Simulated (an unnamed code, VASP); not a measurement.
## Te2W: VASP beside the unnamed code

Aim: how closely do two programs agree when they are given the same cell, functional and k mesh? The cell is taken from a series of runs on this material, whose earlier steps may have relaxed, scaled, displaced or heated it; both programs get it as it stands.

Calculated with the unnamed code; plane waves, with VASP 6.6.1 beside it; LDA.

## 1. The structure

The cell holds 3 atoms: 1 W and 2 Te. Its edges and angles: a = 3.414 Å, b = 3.389 Å, c = 30.424 Å, α = 90.0°, β = 90.0°, γ = 120.2°. Vacuum lies along c.

## 2. The unnamed code: zone-centre phonons, LDA

The unnamed code runs on its PAW soft_1 files.

Second derivatives magnify differences that forces hide, and they need a tight electronic threshold.

input.yaml reads:

```yaml
crystal:
  lattice:
    - [3.4143858563, 0.0, 0.0]
    - [-1.7071929282, 2.927375441, 0.0]
    - [0.0, 0.0, 30.424]
  atoms:
    - { symbol: W, position: [0.0, 0.0, 0.328687878] }
    - { symbol: Te, position: [0.334487978, 0.6689759561, 0.389996902] }
    - { symbol: Te, position: [0.665512022, 0.3310240439, 0.267378854] }
  periodic: [true, true, false]
kpoints:
  mp_grid: { grid: [15, 15, 1] }
hamiltonian:
  xc: lda
  pseudopotentials: { kind: paw, paw: { folder: soft_1 }, xc_functional: pbe }
scf:
  occupations: { method: methfessel_paxton, width: 0.2 }
output:
  eigenvalues: true
phonons:
  method: dfpt
```

Run with:

```bash
dft run input.yaml --threads 4 --pin off --max-ram 16384MiB --backend cpu --events-out ev --progress --plain --runs-dir out
```

Numbers of over 12 decimals in the logs are rounded to 6 here.

What it wrote:

```text
Warning: crystal.symmetry: narrowed to the stabiliser of the run's FFT grids — unitary ops 4 → 2. A phonons.method: dfpt run fills in the rows of the dynamical matrix that it does not solve by its symmetry operations, which is exact only for operations that map its FFT grids onto themselves: filled in by any other, the frequencies could depend on the order in which like atoms are typed, or, by more than the grids' own error, on where the crystal sits among the grids' points. Excluded: 2 operations. The run can therefore solve more perturbations, solve them on more k-points, or both, and cost more. [rest of the remark cut]
Engine: dft, aarch64-unknown-linux-gnu
Pseudopotentials: kind: paw
Pseudopotential: W, paw, valence charge 14, recommended cutoff 420 eV (normal), soft_1/W.paw
Pseudopotential: Te, paw, valence charge 16, recommended cutoff 420 eV (normal), soft_1/Te.paw
Functional definition: SPW92
  exchange = slater_x
  correlation = pw_c
Crystal: 3 atoms, lattice volume = 304.094 Å³
Basis set: ecut = 420 eV, 5941 PW (Γ), exchange–correlation on 48×48×432 points (8 copies of the dense FFT grid, shifted against one another)
Bands: 28, of which v1, the nominal top of the filled ones, is band 23 counted from 1 (22 counted from 0)
Symmetry: 4 space group operations
k-points: 64 of 225 (irreducible under 2 space group operations, time reversal used)
Non-local potential: W, projectors of the file, l = 0: 3, l = 1: 2, l = 2: 2, l = 3: 1
Non-local potential: Te, projectors of the file, l = 0: 2, l = 1: 2, l = 2: 2, l = 3: 1
PAW form: soft (Blöchl's): semilocal exchange-correlation on the pseudo side does not see the compensation charge
PAW frozen core: W, regenerated for the run's functional, and the local potential with it (the file was generated under x = pbe(κ = 0.804, μ = 0.219515), c = pbe(β = 0.066725))
PAW frozen core: Te, regenerated for the run's functional, and the local potential with it (the file was generated under x = pbe(κ = 0.804, μ = 0.219515), c = pbe(β = 0.066725))
PAW one-centre angular grid: W, 590 points (default); XC on 64 Gauss nodes
PAW one-centre angular grid: Te, 590 points (default); XC on 64 Gauss nodes
Initial density: superposition of atomic densities (neutral atoms: chi_scale 0, normalization atom)
Initial wavefunctions: pseudopotential atomic-orbital guess
Functional: x = slater, c = lda
SCF iter   1: F=—  HF=-23785.414545 eV  |F-HF|=—  |Δ(HF+E_count)|=         —  Δρ=1.52e-2  dr2=3.79e0  ethr=3.10e-3  ⟨swp⟩=15.9  Hψ=13994  notcnv=0
preconditioner: auto → LDOS  [metal: Δε(μ)=0.072 eV  Ē_g=7.864 eV  σ=0.200 eV  W_gap=0.29  n_scr=18 (ndim 8)  ℏωp=9.0 eV  f_vac=0.735  D(μ)=0.71/eV (n_scr^D=6)  β→1.0]
SCF iter   2: F=—  HF=-23785.974994 eV  |F-HF|=—  |Δ(HF+E_count)|=   5.60e-1  S|Δr|=    0.00e0  Δρ=2.15e-2  dr2=9.55e0  ethr=3.10e-3  ⟨swp⟩=5.5  Hψ=5329  notcnv=0  defer=5  recentre
SCF iter   3: F=—  HF=-23784.856652 eV  |F-HF|=—  |Δ(HF+E_count)|=    1.12e0  S|Δr|=    0.00e0  Δρ=4.80e-3  dr2=3.64e-1  ethr=3.10e-3  ⟨swp⟩=5.3  Hψ=5814  notcnv=0  defer=6
SCF iter   4: F=—  HF=-23784.805614 eV  |F-HF|=—  |Δ(HF+E_count)|=   5.10e-2  S|Δr|=    0.00e0  Δρ=5.27e-4  dr2=1.48e-3  ethr=7.91e-4  ⟨swp⟩=2.7  Hψ=3216  notcnv=0  defer=10
SCF iter   5: F=—  HF=-23784.804825 eV  |F-HF|=—  |Δ(HF+E_count)|=   7.88e-4  S|Δr|=    0.00e0  Δρ=1.50e-4  dr2=8.54e-5  ethr=3.21e-6  ⟨swp⟩=4.4  Hψ=4498  notcnv=0  defer=10
SCF iter   6: F=—  HF=-23784.804801 eV  |F-HF|=—  |Δ(HF+E_count)|=   2.44e-5  S|Δr|=    0.00e0  Δρ=5.19e-5  dr2=1.05e-5  ethr=1.86e-7  ⟨swp⟩=3.5  Hψ=4112  notcnv=0  defer=10
SCF iter   7: F=—  HF=-23784.804802 eV  |F-HF|=—  |Δ(HF+E_count)|=   9.19e-7  S|Δr|=    0.00e0  Δρ=2.28e-5  dr2=1.77e-6  ethr=2.28e-8  ⟨swp⟩=4.0  Hψ=4361  notcnv=0  defer=10
SCF iter   8: F=—  HF=-23784.804792 eV  |F-HF|=—  |Δ(HF+E_count)|=   9.95e-6  S|Δr|=    0.00e0  Δρ=5.38e-6  dr2=6.87e-8  ethr=3.85e-9  ⟨swp⟩=3.8  Hψ=3823  notcnv=0  defer=10
SCF iter   9: F=—  HF=-23784.804792 eV  |F-HF|=—  |Δ(HF+E_count)|=   1.26e-7  S|Δr|=    0.00e0  Δρ=8.88e-7  dr2=2.07e-9  ethr=1.49e-10  ⟨swp⟩=3.8  Hψ=4159  notcnv=0  defer=10
SCF iter  10: F=—  HF=-23784.804792 eV  |F-HF|=—  |Δ(HF+E_count)|=   1.38e-8  S|Δr|=    0.00e0  Δρ=1.64e-7  dr2=1.45e-10  ethr=4.50e-12  ⟨swp⟩=3.7  Hψ=4026  notcnv=0  defer=10
SCF iter  11: F=-23784.804792 eV  HF=-23784.804792 eV  |F-HF|=7.28e-11  |Δ(HF+E_count)|=   2.06e-9  S|Δr|=    0.00e0  Δρ=2.77e-8  dr2=3.10e-12  ethr=1.00e-12  ⟨swp⟩=17.0  Hψ=17198  notcnv=0
SCF 1 converged in 11 iterations: F = -23784.804792 eV  dr2 = 3.10e-12
  greatest PAW one-centre occupation: 0.999 electrons in one spin orbital (limit 2), on the W atom at site 0 (counted from 0), in its partial waves of l = 0
DFPT response loops at Γ: preconditioner auto → none (partly filled bands, converged f_vac=0.739); β = 0.50; Broyden in place of MSR1
SCF converged after 11 iterations
Stability not checked: this state was not tested for a lower state beside it, because cold or Methfessel-Paxton smearing, or corrected tetrahedra, fill the levels in a way that the test cannot read (fill_not_monotonic; see scf.lower_state_search)
Free energy (F): -23784.804792 eV
Harris-Foulkes:  -23784.804792 eV  (|F-HF|=7.28e-11)
Internal energy: -23784.810544 eV  (E = F + TS)
E sigma→0 (E₀):  -23784.806230 eV
Entropy (-TS):   0.005753 eV (1.918 meV/atom)
Fermi energy:    -4.242967 eV
--- Per-component energies (eV) ---
  E_band       = -1416.566815
  E_kinetic    = 773.985329
  E_local      = -113130.023800  (includes V_loc(G=0)·N_el)
  E_nonlocal   = 125.255676
  E_hartree    = 56109.781465
  E_xc         = -510.962729
  E_vxc        = -438.196210  (∫ρ·V_xc dr)
  E_paw        = -17364.033114  (= ΣΔE_a)
  E_vpaw       = -967.150850  (= ΣTr[D̂ρ^β])
  E_aug_tail   = 0.000289  (compensation charges beyond the density's cutoff)
  E_ewald      = 50209.545805
  E_core_change = 1.640534  (= ΣΔE_core)
  E_smearing   = 0.005753  (= −TS)
  E_closure    = 0.000000  (closes the sum)
  Σ components = -23784.804792   (vs F -23784.804792, Δ=0.00e0)
--- Band table (eV; the first three rows and the last of 64) ---
  k-point 0: bands = [... 19 lower, -6.7464, -5.8956, -4.9072, -4.8153, -2.6494, -2.5421, -0.9102 (-0.9111°), -0.5773, ... 1 higher]
  k-point 1: bands = [... 19 lower, -6.6599, -5.8897, -5.0247, -4.9721, -2.8912, -2.6043, -0.7921 (-0.7932°), -0.6880, ... 1 higher]
  k-point 2: bands = [... 19 lower, -6.6197, -6.0015, -5.4032, -5.2713, -3.4288, -2.5690, -1.5395 (-1.5395°), -0.5703, ... 1 higher]
  k-point 63: bands = [... 19 lower, -8.1062, -7.9005, -6.9981, -4.5269, -4.0544, -2.7752, -2.5642, -0.7840, ... 1 higher]
  ° read free of the cell's end (the report's vacuum.weakly_bound_levels)
--- Phonons (Γ-DFPT): 9 representative perturbations + reference, on 64 of 225 k-points (Σ response iterations 37) ---
  ASR residual: 2.380e-5 → 0.000e0 eV/Å²; symmetrization residual: 1.739e-5 eV/Å²
  The last average, over the group as it would stand without the narrowing to the FFT grids, took up to 7.123e-6 eV/Å² of the zone centre's force constants
  ASR residual per site (eV/Å²): 2.12e-5 2.38e-5 1.86e-5
  Γ frequencies (cm⁻¹): 0.00 0.00 0.00 118.63 119.01 155.06 156.81 171.63 217.85
  non-analytic LO–TO correction: not included (Born effective charges unavailable; polar crystals: no LO–TO splitting at Γ)
```

Run time: 2.1 min. Hardware: 4 threads of Arm Neoverse V2, shared host; peak memory 1.8 GiB.

The column dr2 measures how far the density is from self-consistency, as an energy; F and HF (Harris–Foulkes) agree once it is small.

(Part 1 of 2 ends here.)

[Lines on the potential files, build, host, timing and source positions are cut from VASP's logs without a mark.]

[Logs are printed without paths, hosts, clocks, repeated set-up lines and the standing remarks that a program may print on its own settings, such as how far it seeks lower states.]

[Hosts, paths, dates, database ids (printed as entryN), source tags and the programs' standing remarks are cut or masked in the printed files.]

[VASP runs that did not converge can be left out without a line of their own.]
